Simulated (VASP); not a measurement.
These are rev-vdW-DF2, VASP's PBE PAW potentials (set 64) (plane waves; VASP) values and carry that method's errors.

VASP input:

**INCAR**
```
# general
SYSTEM   = MnSb
PREC     = Accurate
ENCUT    = 520
LREAL    = .FALSE.
LASPH    = .TRUE.
ICHARG   = 11

# electronic loop
EDIFF    = 1E-7
NELM     = 100
ALGO     = Normal
LMAXMIX  = 4

# smearing
ISMEAR   = 0
SIGMA    = 0.05

# functional
GGA      = MK
LUSE_VDW = .TRUE.
AGGAC    = 0.0
PARAM1   = 0.1234568
PARAM2   = 0.7114
ZAB_VDW  = -1.8867

# spin
ISPIN    = 2
MAGMOM   = 2.9 2.9 -0.1 -0.1

# output
LWAVE    = .FALSE.
LCHARG   = .FALSE.
LORBIT   = 11
```

POSCAR:
```
MnSb
11.0018830
  0.1829837751  -0.3169372024   0.0000000000
  0.1829837751   0.3169372024   0.0000000000
  0.0000000000   0.0000000000   0.4999999931
Mn Sb
2 2
Cartesian
  0.1829837751  -0.3169372024   0.2499999965
  0.1829837751  -0.3169372024   0.4999999931
  0.1829837751   0.1056459454   0.1249999983
  0.1829837751  -0.1056459454   0.3749999948
```

**KPOINTS**
```
k-points along high-symmetry lines
10
Line-mode
Reciprocal
  0.000000   0.000000   0.000000 ! GAMMA
 -0.000000   0.500000   0.000000 ! M

 -0.000000   0.500000   0.000000 ! M
 -0.333333   0.666667   0.000000 ! K

 -0.333333   0.666667   0.000000 ! K
  0.000000   0.000000   0.000000 ! GAMMA

  0.000000   0.000000   0.000000 ! GAMMA
  0.000000   0.000000   0.500000 ! A

  0.000000   0.000000   0.500000 ! A
 -0.000000   0.500000   0.500000 ! L

 -0.000000   0.500000   0.500000 ! L
 -0.333333   0.666667   0.500000 ! H

 -0.333333   0.666667   0.500000 ! H
  0.000000   0.000000   0.500000 ! A

 -0.000000   0.500000   0.500000 ! L
 -0.000000   0.500000   0.000000 ! M

 -0.333333   0.666667   0.500000 ! H
 -0.333333   0.666667   0.000000 ! K
```

POTCAR, in this order: Mn_pv Sb (PBE.64 set). Program: vasp_std. Read from the step before: CHGCAR.

Output

### OUTCAR
```
 ion  position               nearest neighbor table
   1  0.000  0.000  0.500-   3 2.70   4 2.70   4 2.70   3 2.70   4 2.70   3 2.70   2 2.75   2 2.75
  LATTYP: Found a hexagonal cell.
 ALAT       =     4.0263322352
 C/A-ratio  =     1.3662413090
 Subroutine PRICEL returns:
 Original cell was already a primitive cell.
 Subroutine GETGRP returns: Found 24 space group operations
The static configuration has the point symmetry D_3d.
 The point group associated with its full space group is D_6h.
The dynamic configuration has the point symmetry D_3d.
The overall configuration has the point symmetry D_3d.
 Subroutine INISYM returns: Found 24 space group operations
   k-points           NKPTS =     90   k-points in BZ     NKDIM =     90   number of bands    NBANDS=     25
   number of dos      NEDOS =    301   number of ions     NIONS =      4
   total plane-waves  NPLWV =  37800
   dimension x,y,z NGX =    30 NGY =   30 NGZ =   42
   dimension x,y,z NGXF=    60 NGYF=   60 NGZF=   84
   ions per type =               2   2
   PREC   = accura    normal or accurate (medium, high low for compatibility)
   ISTART =      0    job   : 0-new  1-cont  2-samecut
   ICHARG =     11    charge: 1-file 2-atom 10-const
   ISPIN  =      2    spin polarized calculation?
   LNONCOLLINEAR =      F non collinear calculations
   LSORBIT =      F    spin-orbit coupling
   INIWAV =      1    electr: 0-lowe 1-rand  2-diag
   ENCUT  =  520.0 eV  38.22 Ry    6.18 a.u.   7.49  7.49 10.23*2*pi/ulx,y,z
   NELM   =    100;   NELMIN=  2; NELMDL= -5     # of ELM steps
   EDIFF  = 0.1E-06   stopping-criterion for ELM
   LREAL  =      F    real-space projection
   NLSPLINE    = F    spline interpolate recip. space projectors
   LMAXMIX     =    4 max onsite mixed and CHGCAR
   VOSKOWN=      0    Vosko Wilk Nusair interpolation
   EDIFFG = 0.1E-05   stopping-criterion for IOM
   NSW    =      0    number of steps for IOM
   NBLOCK =      1;   KBLOCK =      1    inner block; outer block
   IBRION =     -1    ionic relax: 0-MD 1-quasi-New 2-CG
   NFREE  =      0    steps in history (QN), initial steepest desc. (CG)
   ISIF   =      2    stress and relaxation
   ISYM   =      2    0-nonsym 1-usesym 2-fastsym
   TEIN   =    0.0    initial temperature
   TEBEG  =    0.0;   TEEND  =   0.0 temperature during run
   SMASS  =  -3.00    Nose mass-parameter (am)
   PSTRESS=    0.0 pullay stress
   NELECT =      36.0000    total number of electrons
   EFERMI =   0.00;   METHOD = LEGACY
   ISMEAR =     0;   SIGMA  =   0.05  broadening in eV -4-tet -1-fermi 0-gaus
   IALGO  =     38    algorithm
   LDIAG  =      T    sub-space diagonalisation (order eigenvalues)
   IMIX   =      4    mixing-type and parameters
     AMIX     =   0.40;   BMIX     =  1.00
     AMIX_MAG =   1.60;   BMIX_MAG =  1.00
     AMIN     =   0.10
   GGA     = MK    functional components
   VOSKOWN =     0    Vosko Wilk Nusair interpolation
   LHFCALC =     F    Hartree Fock is set to
   LHFONE  =     F    Hartree Fock one center treatment
   AEXX    =    0.0000 exact exchange contribution
   LUSE_VDW   =     T    switch on vdW DFT
   IVDW    =     0    specifies the selected vdW correction
   LEPSILON=     F    determine dielectric tensor
   LRPA    =     F    only Hartree local field effects (RPA)
  energy-cutoff  :      520.00
  volume of cell :       77.23
      direct lattice vectors                 reciprocal lattice vectors
     2.013166085 -3.486906019  0.000000000     0.248365003 -0.143393598  0.000000000
     2.013166085  3.486906019  0.000000000     0.248365003  0.143393598  0.000000000
     0.000000000  0.000000000  5.500941424     0.000000000  0.000000000  0.181787066
 k-point     1 :   0.0000 0.0000 0.0000  plane waves:    2091
 k-point     2 :   0.0000 0.0556 0.0000  plane waves:    2103
 k-point     3 :   0.0000 0.1111 0.0000  plane waves:    2103
 k-point     4 :   0.0000 0.1667 0.0000  plane waves:    2085
 k-point     5 :   0.0000 0.2222 0.0000  plane waves:    2089
 k-point     6 :   0.0000 0.2778 0.0000  plane waves:    2087
 k-point     7 :   0.0000 0.3333 0.0000  plane waves:    2085
...
```

File OSZICAR:
```
       N       E                     dE             d eps       ncg     rms          rms(c)
DAV:   1     0.312924815784E+03    0.31292E+03   -0.19572E+04 10352   0.146E+03
DAV:   2    -0.220479200800E+01   -0.31513E+03   -0.30534E+03  9501   0.396E+02
DAV:   3    -0.164550942113E+02   -0.14250E+02   -0.13711E+02 10662   0.940E+01
DAV:   4    -0.167443603286E+02   -0.28927E+00   -0.28842E+00  9846   0.129E+01
DAV:   5    -0.167513021631E+02   -0.69418E-02   -0.69414E-02 10252   0.224E+00
DAV:   6    -0.167516354943E+02   -0.33333E-03   -0.33333E-03 10705   0.436E-01
DAV:   7    -0.167516470483E+02   -0.11554E-04   -0.11554E-04 10874   0.667E-02
DAV:   8    -0.167516472197E+02   -0.17147E-06   -0.17051E-06 10435   0.814E-03
DAV:   9    -0.167516472215E+02   -0.18144E-08   -0.20876E-08  6114   0.116E-03
   1 F= -.16751647E+02 E0= -.16748413E+02  d E =-.646932E-02  mag=     5.8059
```

File OUTCAR:
```



 magnetization (x)

# of ion       s       p       d       tot
------------------------------------------
    1        0.032   0.022   2.818   2.872
    2        0.032   0.022   2.818   2.872
    3        0.010  -0.108   0.005  -0.093
    4        0.010  -0.108   0.005  -0.093
--------------------------------------------------
tot          0.084  -0.173   5.647   5.558
```
(Selected blocks of OUTCAR.)

File OUTCAR:
```
 val. band max:        8.9245076253   @ k =  -0.2593   0.5185   0.5000

 cond. band min:       8.9363398339   @ k =  -0.1111   0.5556   0.5000



 spin component 1

 k-point     1 :       0.0000    0.0000    0.0000
  band No.  band energies     occupation
      1     -40.6198      1.00000
      2     -40.6198      1.00000
      3     -40.6060      1.00000
      4     -40.6060      1.00000
      5     -40.3684      1.00000
      6     -40.2285      1.00000
      7      -3.4024      1.00000
      8       0.1848      1.00000
      9       2.8188      1.00000
     10       4.7898      1.00000
     11       4.7898      1.00000
     12       5.6498      1.00000
     13       6.0408      1.00000
     14       6.0408      1.00000
     15       6.4346      1.00000
     16       6.4346      1.00000
     17       7.3939      1.00000
     18       7.3939      1.00000
     19       8.9894      0.04960
     20       9.4370      0.00000
     21       9.4371      0.00000
     22      11.5799      0.00000
     23      11.5799      0.00000
     24      11.9136      0.00000
     25      12.0233      0.00000

 k-point     2 :       0.0000    0.0556    0.0000
  band No.  band energies     occupation
      1     -40.6199      1.00000
      2     -40.6199      1.00000
      3     -40.6060      1.00000
      4     -40.6060      1.00000
      5     -40.3684      1.00000
      6     -40.2284      1.00000
      7      -3.3663      1.00000
      8       0.1815      1.00000
      9       2.8608      1.00000
     10       4.7913      1.00000
     11       4.8014      1.00000
     12       5.6405      1.00000
     13       6.0162      1.00000
     14       6.0248      1.00000
     15       6.4084      1.00000
     16       6.4441      1.00000
     17       7.3869      1.00000
     18       7.3937      1.00000
     19       8.9766      0.09892
     20       9.1524      0.00000
     21       9.3233      0.00000
     22      11.1991      0.00000
...
```

The density is held fixed in this step, so its total energy and stress have no physical meaning. The occupations and moments are summed over the k-points of the band path alone, so the moments aren't those of the self-consistent state. The compound is a metal here: the "val. band max" and "cond. band min" are only the levels next to the Fermi level, not the edges of a gap. Unless said otherwise, spin-orbit coupling is left out, though it shifts the bands of the heavy elements here.

The compound is MnSb in the NiAs type structure. It was relaxed first, which changed the volume by -10 %.
